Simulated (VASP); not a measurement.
All values below come from vdW-DF2, VASP's PBE PAW potentials (set 64) (plane waves; VASP 6.6.1).

Input for VASP

INCAR:
```
SYSTEM = Ni3Si
PREC = Accurate; ENCUT = 520; LREAL = .FALSE.
LASPH = .TRUE.
EDIFF = 1E-6; NELM = 100; ALGO = Normal
LMAXMIX = 4
ISMEAR = 1; SIGMA = 0.1
GGA = ML; LUSE_VDW = .TRUE.; AGGAC = 0.0
ZAB_VDW = -1.8867
IBRION = 2; NSW = 60; ISIF = 3
EDIFFG = -0.02
LWAVE = .FALSE.; LCHARG = .FALSE.
```

**POSCAR**
```
Ni3Si
1.0
  3.4628876297   0.0000000000   0.0000000000
  0.0000000000   3.4628876297   0.0000000000
  0.0000000000   0.0000000000   3.4628876297
Si Ni
1 3
Cartesian
  0.0000000000   0.0000000000   0.0000000000
  0.0000000000   1.7314438148   1.7314438148
  1.7314438148   0.0000000000   1.7314438148
  1.7314438148   1.7314438148   0.0000000000
```

File KPOINTS:
```
Automatic mesh
0
Gamma
8 8 8
0 0 0
```

POTCAR, in this order: Si Ni (PBE.64 set). Program: vasp_std.

The resulting files:

OUTCAR:
```
 ion  position               nearest neighbor table
   1  0.000  0.000  0.000-   2 2.45   3 2.45   4 2.45   2 2.45   3 2.45   2 2.45   4 2.45   2 2.45
                             3 2.45   4 2.45   3 2.45   4 2.45
   2  0.000  0.500  0.500-   1 2.45   3 2.45   4 2.45   1 2.45   4 2.45   1 2.45   3 2.45   1 2.45
                             3 2.45   4 2.45   4 2.45   3 2.45
   3  0.500  0.000  0.500-   1 2.45   2 2.45   4 2.45   1 2.45   4 2.45   2 2.45   4 2.45   4 2.45
                             1 2.45   2 2.45   1 2.45   2 2.45
   4  0.500  0.500  0.000-   1 2.45   2 2.45   3 2.45   2 2.45   3 2.45   1 2.45   3 2.45   3 2.45
                             1 2.45   2 2.45   2 2.45   1 2.45
  LATTYP: Found a simple cubic cell.
 ALAT       =     3.4628876297
 Subroutine PRICEL returns:
 Original cell was already a primitive cell.
 Subroutine GETGRP returns: Found 48 space group operations
The static configuration has the point symmetry O_h .
The dynamic configuration has the point symmetry O_h .
 Subroutine INISYM returns: Found 48 space group operations
 Subroutine IBZKPT returns following result:
 Found     35 irreducible k-points:

 Following reciprocal coordinates:
            Coordinates               Weight
  0.000000  0.000000  0.000000      1.000000
  0.125000  0.000000  0.000000      6.000000
  0.250000  0.000000  0.000000      6.000000
  0.375000  0.000000  0.000000      6.000000
  0.500000  0.000000  0.000000      3.000000
  0.125000  0.125000  0.000000     12.000000
  0.250000  0.125000  0.000000     24.000000
  0.375000  0.125000  0.000000     24.000000
  0.500000  0.125000  0.000000     12.000000
  0.250000  0.250000  0.000000     12.000000
  0.375000  0.250000  0.000000     24.000000
  0.500000  0.250000  0.000000     12.000000
  0.375000  0.375000  0.000000     12.000000
  0.500000  0.375000  0.000000     12.000000
  0.500000  0.500000  0.000000      3.000000
  0.125000  0.125000  0.125000      8.000000
  0.250000  0.125000  0.125000     24.000000
  0.375000  0.125000  0.125000     24.000000
  0.500000  0.125000  0.125000     12.000000
  0.250000  0.250000  0.125000     24.000000
  0.375000  0.250000  0.125000     48.000000
  0.500000  0.250000  0.125000     24.000000
  0.375000  0.375000  0.125000     24.000000
  0.500000  0.375000  0.125000     24.000000
  0.500000  0.500000  0.125000      6.000000
  0.250000  0.250000  0.250000      8.000000
  0.375000  0.250000  0.250000     24.000000
  0.500000  0.250000  0.250000     12.000000
  0.375000  0.375000  0.250000     24.000000
  0.500000  0.375000  0.250000     24.000000
  0.500000  0.500000  0.250000      6.000000
  0.375000  0.375000  0.375000      8.000000
  0.500000  0.375000  0.375000     12.000000
  0.500000  0.500000  0.375000      6.000000
  0.500000  0.500000  0.500000      1.000000
   k-points           NKPTS =     35   k-points in BZ     NKDIM =     35   number of bands    NBANDS=     21
   number of dos      NEDOS =    301   number of ions     NIONS =      4
   total plane-waves  NPLWV =  21952
   dimension x,y,z NGX =    28 NGY =   28 NGZ =   28
   dimension x,y,z NGXF=    56 NGYF=   56 NGZF=   56
   ions per type =               1   3
   PREC   = accura    normal or accurate (medium, high low for compatibility)
   ISTART =      0    job   : 0-new  1-cont  2-samecut
   ICHARG =      2    charge: 1-file 2-atom 10-const
   ISPIN  =      1    spin polarized calculation?
   LNONCOLLINEAR =      F non collinear calculations
   LSORBIT =      F    spin-orbit coupling
   INIWAV =      1    electr: 0-lowe 1-rand  2-diag
   ENCUT  =  520.0 eV  38.22 Ry    6.18 a.u.   6.44  6.44  6.44*2*pi/ulx,y,z
   NELM   =    100;   NELMIN=  2; NELMDL= -5     # of ELM steps
   EDIFF  = 0.1E-05   stopping-criterion for ELM
   LREAL  =      F    real-space projection
   NLSPLINE    = F    spline interpolate recip. space projectors
...
```

### OSZICAR
```
       N       E                     dE             d eps       ncg     rms          rms(c)
DAV:   1     0.215695508770E+03    0.21570E+03   -0.15966E+04  1486   0.219E+03
DAV:   2    -0.268287080432E+01   -0.21838E+03   -0.21092E+03  1470   0.376E+02
DAV:   3    -0.134356716542E+02   -0.10753E+02   -0.10385E+02  1595   0.113E+02
DAV:   4    -0.136678294143E+02   -0.23216E+00   -0.23123E+00  1734   0.145E+01
DAV:   5    -0.136760264869E+02   -0.81971E-02   -0.81962E-02  1796   0.264E+00    0.180E+01
DAV:   6    -0.133518404629E+02    0.32419E+00   -0.40841E+01  1680   0.107E+02    0.142E+01
DAV:   7    -0.108233499051E+02    0.25285E+01   -0.12433E+01  1600   0.597E+01    0.402E+00
DAV:   8    -0.107629160341E+02    0.60434E-01   -0.49425E-01  1561   0.633E+00    0.135E+00
DAV:   9    -0.107499575370E+02    0.12958E-01   -0.27602E-02  2037   0.233E+00    0.439E-01
DAV:  10    -0.107484009545E+02    0.15566E-02   -0.34574E-03  1956   0.461E-01    0.125E-01
DAV:  11    -0.107484214249E+02   -0.20470E-04   -0.62473E-04  2145   0.309E-01    0.644E-02
DAV:  12    -0.107483941304E+02    0.27295E-04   -0.98671E-05  1789   0.121E-01    0.140E-02
DAV:  13    -0.107483955933E+02   -0.14629E-05   -0.79134E-06  1572   0.243E-02    0.595E-03
DAV:  14    -0.107483936625E+02    0.19308E-05   -0.54052E-07   860   0.102E-02    0.294E-03
DAV:  15    -0.107483938458E+02   -0.18335E-06   -0.32978E-07   825   0.100E-02
   1 F= -.10748394E+02 E0= -.10748953E+02  d E =-.107484E+02
       N       E                     dE             d eps       ncg     rms          rms(c)
DAV:   1    -0.371281065201E+02   -0.26380E+02   -0.32346E+02  1470   0.313E+02    0.460E+01
DAV:   2    -0.276381429013E+02    0.94900E+01   -0.26080E+02  1770   0.252E+02    0.289E+01
DAV:   3    -0.118827390327E+02    0.15755E+02   -0.98317E+01  1715   0.145E+02    0.138E+01
DAV:   4    -0.113614111828E+02    0.52133E+00   -0.32602E+00  1523   0.222E+01    0.101E+01
DAV:   5    -0.108888467634E+02    0.47256E+00   -0.20505E-01  1809   0.394E+00    0.285E+00
DAV:   6    -0.108279986834E+02    0.60848E-01   -0.16368E-01  1938   0.540E+00    0.458E-01
DAV:   7    -0.108288241985E+02   -0.82552E-03   -0.10083E-02  1533   0.106E+00    0.356E-01
DAV:   8    -0.108294925777E+02   -0.66838E-03   -0.35243E-03  1648   0.352E-01    0.118E-01
DAV:   9    -0.108292954089E+02    0.19717E-03   -0.87193E-04  1822   0.454E-01    0.565E-02
DAV:  10    -0.108292879123E+02    0.74966E-05   -0.28843E-04  1581   0.259E-01    0.367E-02
DAV:  11    -0.108292662881E+02    0.21624E-04   -0.56046E-05  2054   0.101E-01    0.514E-03
DAV:  12    -0.108292671326E+02   -0.84447E-06   -0.47068E-06  1396   0.181E-02
   2 F= -.10829267E+02 E0= -.10829798E+02  d E =-.808733E-01
       N       E                     dE             d eps       ncg     rms          rms(c)
DAV:   1    -0.175698474654E+02   -0.67406E+01   -0.76623E+01  1495   0.127E+02    0.223E+01
DAV:   2    -0.172518641317E+02    0.31798E+00   -0.90572E+01  1637   0.156E+02    0.196E+01
DAV:   3    -0.111675588833E+02    0.60843E+01   -0.25104E+01  1631   0.846E+01    0.411E+00
DAV:   4    -0.111099106600E+02    0.57648E-01   -0.11484E+00  1496   0.714E+00    0.253E+00
DAV:   5    -0.110546785445E+02    0.55232E-01   -0.64985E-02  1982   0.362E+00    0.110E+00
DAV:   6    -0.110479552721E+02    0.67233E-02   -0.11863E-02  1591   0.107E+00    0.223E-01
DAV:   7    -0.110478980274E+02    0.57245E-04   -0.69120E-04  1668   0.281E-01    0.124E-01
DAV:   8    -0.110478155285E+02    0.82499E-04   -0.36130E-04  1698   0.110E-01    0.339E-02
DAV:   9    -0.110478118780E+02    0.36505E-05   -0.71615E-05  1715   0.111E-01    0.111E-02
DAV:  10    -0.110478101978E+02    0.16802E-05   -0.69361E-06  1845   0.377E-02    0.248E-03
DAV:  11    -0.110478098051E+02    0.39274E-06   -0.84031E-07   745   0.798E-03
   3 F= -.11047810E+02 E0= -.11048340E+02  d E =-.299416E+00
```

### OUTCAR
```
------------------------ aborting loop because EDIFF is reached ----------------------------------------
  FORCE on cell =-STRESS in cart. coord.  units (eV):
  Direction    XX          YY          ZZ          XY          YZ          ZX
  --------------------------------------------------------------------------------------
  Total       -0.0571639     -0.0571639     -0.0571639     -0.0000000      0.0000000     -0.0000000
  in kB       -1.9799712     -1.9799712     -1.9799712     -0.0000000      0.0000000     -0.0000000
  external PRESSURE =      -1.9799712 kB  Pullay stress =       0.0000000 kB
  volume of cell :       46.26
      direct lattice vectors                 reciprocal lattice vectors
     3.589696904 -0.000000000  0.000000000     0.278575052 -0.000000000  0.000000000
     0.000000000  3.589696904 -0.000000000     0.000000000  0.278575052  0.000000000
    -0.000000000 -0.000000000  3.589696904    -0.000000000  0.000000000  0.278575052
 POSITION                                       TOTAL-FORCE (eV/Angst)
 -----------------------------------------------------------------------------------
      0.00000      0.00000      0.00000        -0.000000      0.000000      0.000000
     -0.00000      1.79485      1.79485         0.000000     -0.000000      0.000000
      1.79485     -0.00000      1.79485        -0.000000     -0.000000      0.000000
      1.79485      1.79485      0.00000        -0.000000      0.000000      0.000000
 -----------------------------------------------------------------------------------
    total drift:                                0.000000      0.000000      0.000000
  FREE ENERGIE OF THE ION-ELECTRON SYSTEM (eV)
  ---------------------------------------------------
  free  energy   TOTEN  =       -11.0478098051 eV

  energy  without entropy=      -11.0494006712  energy(sigma->0) =      -11.04834009

 reached required accuracy - stopping structural energy minimisation
```
(Selected blocks of OUTCAR.)

CONTCAR:
```
Ni3Si
   1.00000000000000
     3.5896969039679423   -0.0000000000000000    0.0000000000000000
     0.0000000000000000    3.5896969039679423   -0.0000000000000000
    -0.0000000000000000   -0.0000000000000000    3.5896969039679423
  Si              Ni
     1     3
Direct
     0.0000000000000000    0.0000000000000000    0.0000000000000000
     0.0000000000000000    0.5000000000000000    0.5000000000000000
     0.5000000000000000    0.0000000000000000    0.5000000000000000
     0.5000000000000000    0.5000000000000000    0.0000000000000000
```

Energy and stress use the plane-wave basis of the starting cell.

The compound is Ni3Si in the L1_2 structure. This run relaxes it. Symmetry was kept, so distortions that lower it aren't found. The starting cell is strongly compressed for this functional (about 23 GPa), and it expands in the run. The run is not spin-polarised, so no magnetic state was tried.
